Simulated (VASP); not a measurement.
VASP ran on this input.

### KPOINTS
```
Automatic mesh
0
Gamma
2 2 2
0 0 0
```

### INCAR
```
SYSTEM = Lu
PREC = Accurate
ENCUT = 400
EDIFF = 1E-6
NELM = 25
ALGO = VeryFast
LREAL = .FALSE.
LASPH = .TRUE.
ISMEAR = 1
SIGMA = 0.1
GGA = PE
LMAXMIX = 6
LWAVE = .FALSE.
LCHARG = .FALSE.
ISIF = 2
HFSCREEN = 0.2
AEXX = 0.25
LHFCALC = .TRUE.
PRECFOCK = Fast
ISYM = 3
```

**POSCAR**
```
Lu
1
    1.7850000000    -3.0917110000     0.0000000000
    1.7850000000     3.0917110000     0.0000000000
    0.0000000000     0.0000000000     5.6610000000
Lu
2
Direct
  0.3333330000   0.6666670000   0.2500000000
  0.6666670000   0.3333330000   0.7500000000
```

POTCAR, in this order: Lu_3 (PBE.64 set). Program: vasp_std.

Output

**standard output**
```
 POSCAR found type information on POSCAR Lu
 POSCAR found :  1 types and       2 ions
 Reading from existing POTCAR
 Reading from existing POTCAR
 LDA part: xc-table for (Slater+PW92), standard interpolation
 POSCAR, INCAR and KPOINTS ok, starting setup
 WAVECAR not read
 entering main loop
       N       E                     dE             d eps       ncg     rms          rms(c)
RMM:   1    -0.334357687161E+04   -0.33436E+04   -0.15876E+03    52   0.125E+03
RMM:   2    -0.343639987937E+04   -0.92823E+02    0.24669E+03    52   0.154E+03
RMM:   3    -0.322061739045E+04    0.21578E+03    0.11734E+03    52   0.184E+03
RMM:   4    -0.342376178734E+04   -0.20314E+03   -0.80727E+02    52   0.147E+03
RMM:   5    -0.319525525359E+04    0.22851E+03    0.42733E+02    52   0.183E+03
RMM:   6    -0.342072955894E+04   -0.22547E+03   -0.13848E+03    52   0.140E+03
RMM:   7    -0.323350413991E+04    0.18723E+03    0.25903E+02    52   0.182E+03
RMM:   8    -0.344927428218E+04   -0.21577E+03   -0.16465E+03    52   0.127E+03
RMM:   9    -0.354476054439E+04   -0.95486E+02   -0.30660E+02   177   0.164E+03
RMM:  10    -0.351684531394E+04    0.27915E+02    0.18113E+02   167   0.676E+02
RMM:  11    -0.352812989191E+04   -0.11285E+02   -0.14425E+02   179   0.288E+02
RMM:  12    -0.353734427442E+04   -0.92144E+01   -0.86705E+01   186   0.161E+02    0.591E+01
RMM:  13     0.447585349281E+03    0.39849E+04   -0.32153E+01   193   0.113E+02    0.368E+01
RMM:  14     0.461962321431E+03    0.14377E+02   -0.33508E+01   164   0.190E+02    0.410E+01
RMM:  15     0.457896870186E+03   -0.40655E+01   -0.77482E+01   199   0.147E+02    0.601E+01
RMM:  16     0.451948325502E+03   -0.59485E+01   -0.61287E+01   206   0.104E+02    0.381E+01
RMM:  17     0.453465371410E+03    0.15170E+01   -0.46853E+00   153   0.752E+01    0.545E+00
RMM:  18     0.453092714279E+03   -0.37266E+00   -0.59759E+00   208   0.366E+01    0.122E+01
RMM:  19     0.452540749441E+03   -0.55196E+00   -0.71433E+00   208   0.298E+01    0.950E+00
RMM:  20     0.452135260284E+03   -0.40549E+00   -0.40505E+00   208   0.251E+01    0.393E+00
RMM:  21     0.451787038681E+03   -0.34822E+00   -0.38539E+00   208   0.202E+01    0.441E+00
RMM:  22     0.451556487338E+03   -0.23055E+00   -0.31570E+00   208   0.191E+01    0.240E+00
RMM:  23     0.451281801798E+03   -0.27469E+00   -0.29177E+00   208   0.175E+01    0.364E+00
RMM:  24     0.451184410775E+03   -0.97391E-01   -0.23797E+00   208   0.166E+01    0.187E+00
RMM:  25     0.451021610347E+03   -0.16280E+00   -0.21722E+00   208   0.151E+01

 -----------------------------------------------------------------------------
|                                                                             |
|           W    W    AA    RRRRR   N    N  II  N    N   GGGG   !!!           |
|           W    W   A  A   R    R  NN   N  II  NN   N  G    G  !!!           |
|           W    W  A    A  R    R  N N  N  II  N N  N  G       !!!           |
|           W WW W  AAAAAA  RRRRR   N  N N  II  N  N N  G  GGG   !            |
|           WW  WW  A    A  R   R   N   NN  II  N   NN  G    G                |
|           W    W  A    A  R    R  N    N  II  N    N   GGGG   !!!           |
|                                                                             |
|     The electronic self-consistency was not achieved in the given           |
|     number of steps (NELM). The forces and other quantities evaluated       |
|     might not be reliable so examine the results carefully. If you find     |
|     spurious results, we suggest increasing NELM, if you were close to      |
|     convergence or switching to a different ALGO or adjusting the           |
|     density mixing parameters otherwise.                                    |
|                                                                             |
 -----------------------------------------------------------------------------

   1 F= 0.45102161E+03 E0= 0.45101791E+03  d E =0.110906E-01
```

OUTCAR:
```
------------------------ aborting loop EDIFF was not reached (unconverged)  ----------------------------
  FORCE on cell =-STRESS in cart. coord.  units (eV):
  Direction    XX          YY          ZZ          XY          YZ          ZX
  --------------------------------------------------------------------------------------
  Total      -90.2154543    -90.2154723    -90.5441706     -0.0000000      0.0000000      0.0000000
  in kB    -2313.2962877  -2313.2967493  -2321.7252003     -0.0000000      0.0000000      0.0000000
  external PRESSURE =   -2316.1060791 kB  Pullay stress =       0.0000000 kB
  volume of cell :       62.48
      direct lattice vectors                 reciprocal lattice vectors
     1.785000000 -3.091711000  0.000000000     0.280112045 -0.161722748  0.000000000
     1.785000000  3.091711000  0.000000000     0.280112045  0.161722748  0.000000000
     0.000000000  0.000000000  5.661000000     0.000000000  0.000000000  0.176647235
 POSITION                                       TOTAL-FORCE (eV/Angst)
 -----------------------------------------------------------------------------------
      1.78500      1.03057      1.41525         0.000000     -0.000000      0.000000
      1.78500     -1.03057      4.24575        -0.000000      0.000000     -0.000000
 -----------------------------------------------------------------------------------
    total drift:                                0.132572     -0.374755      0.640354
  FREE ENERGIE OF THE ION-ELECTRON SYSTEM (eV)
  ---------------------------------------------------
  free  energy   TOTEN  =       451.0216103475 eV

  energy  without entropy=      451.0105197151  energy(sigma->0) =      451.01791347

  exchange ACFDT corr.  =         0.01029284  see jH, gK, PRB 81, 115126
```
(Selected blocks of OUTCAR.)

Q: From input and log, find the fault in this run and mend it.

A: The cause: a hybrid functional was run with ALGO = VeryFast. The run did not converge; its last values are not results. Against the sound run, the energy per atom (σ→0) goes up by 230.868 eV/atom; the pressure decreases by 223.36 GPa. To mend it, set ALGO = Normal and raise NELM to 100: the mended run needs 30 steps, more than the 25 allowed here.

The mended run (HSE06 screened hybrid, plane waves, VASP's PBE PAW potentials (set 64)) converges, and its OSZICAR ends with
```
   1 F= -.10720105E+02 E0= -.10717199E+02  d E =-.871856E-02
```

The compound is Lu in the hcp structure. The cell was not relaxed at this level. The 2×2×2 k-mesh is coarse for a metal, so the mended energy is converged in the self-consistency cycle only, not with k-points.
